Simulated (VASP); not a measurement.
A convergence study with VASP on PbS (rock salt): a few settings are varied, all else stays as given below, so the limit is that of these other settings. The cell's lengths are 1 % over those of the tabulated start and one atom is moved, so it is off equilibrium.

```
CELL_PARAMETERS angstrom
      0.00000     2.99970     2.99970
      2.99970     0.00000     2.99970
      2.99970     2.99970     0.00000
ATOMIC_POSITIONS crystal
  Pb 0.00000 0.00000 0.00000
  S  0.48990 0.51010 0.51010
```

All values below come from LDA (Ceperley-Alder, Perdew-Zunger), VASP's LDA PAW potentials (set 64) (plane waves; VASP). The last row used: ADDGRID = .TRUE., 500 eV cut-off, 9×9×9 Γ-centred mesh, Gaussian smearing of 0.050 eV, potentials Pb_d S.

Unless said otherwise, spin-orbit coupling is left out, though it shifts the bands of the heavy elements here. Gaps are read on the run's mesh. The band edges of PbS lie at L, which an odd Γ-centred mesh leaves out, so the gaps below are wider than this level's true gap; they show only how the gap depends on the settings varied.

```
setting                                         E (eV/atom)  pressure (GPa)  gap on the mesh (eV)  plane waves
----------------------------------------------  -----------  --------------  --------------------  -----------
ADDGRID = unset, ENCUT = 200, PREC = Low                  ?               ?                 0.748          353
ADDGRID = unset, ENCUT = 200, PREC = Normal         -4.9015          -19.59                 0.748          353
ADDGRID = .TRUE., ENCUT = 200, PREC = Normal        -4.9015               ?                 0.748          353
ADDGRID = unset, ENCUT = 200, PREC = Accurate       -4.8993          -19.65                 0.748          353
ADDGRID = .TRUE., ENCUT = 200, PREC = Accurate      -4.8992          -19.66                 0.748          353
ADDGRID = unset, ENCUT = 300, PREC = Low            -4.9707           -4.58                 0.751          650
ADDGRID = unset, ENCUT = 300, PREC = Normal         -4.9704           -4.66                 0.751          650
ADDGRID = .TRUE., ENCUT = 300, PREC = Normal        -4.9704           -4.65                 0.751          650
ADDGRID = unset, ENCUT = 300, PREC = Accurate       -4.9704           -4.66                 0.751          650
ADDGRID = .TRUE., ENCUT = 300, PREC = Accurate      -4.9704           -4.66                 0.751          650
ADDGRID = unset, ENCUT = 400, PREC = Low            -4.9723           -4.25                 0.751         1002
ADDGRID = unset, ENCUT = 400, PREC = Normal         -4.9722           -4.21                 0.751         1002
ADDGRID = .TRUE., ENCUT = 400, PREC = Normal        -4.9722           -4.21                 0.751         1002
ADDGRID = unset, ENCUT = 400, PREC = Accurate       -4.9722           -4.21                 0.751         1002
ADDGRID = .TRUE., ENCUT = 400, PREC = Accurate      -4.9722           -4.21                 0.751         1002
ADDGRID = unset, ENCUT = 500, PREC = Low            -4.9723           -4.25                 0.751         1387
ADDGRID = unset, ENCUT = 500, PREC = Normal         -4.9723           -4.21                 0.751         1387
ADDGRID = .TRUE., ENCUT = 500, PREC = Normal        -4.9723           -4.21                 0.751         1387
ADDGRID = unset, ENCUT = 500, PREC = Accurate       -4.9723           -4.21                 0.751         1387
ADDGRID = .TRUE., ENCUT = 500, PREC = Accurate      -4.9723           -4.21                 0.751         1387
```

**Question.** Some entries are withheld; supply them.

**Answer.** 
- ADDGRID = .TRUE., ENCUT = 200, PREC = Normal, pressure (GPa): -19.60
- ADDGRID = unset, ENCUT = 200, PREC = Low, E (eV/atom): -4.9018
- ADDGRID = unset, ENCUT = 200, PREC = Low, pressure (GPa): -19.53

Left out are rungs that failed or repeat a setting and relaxations that didn't move; long series are thinned to 24 rows.

The compound is PbS in the rock salt structure. The cell was not relaxed at this level, it is distorted from the ideal structure.
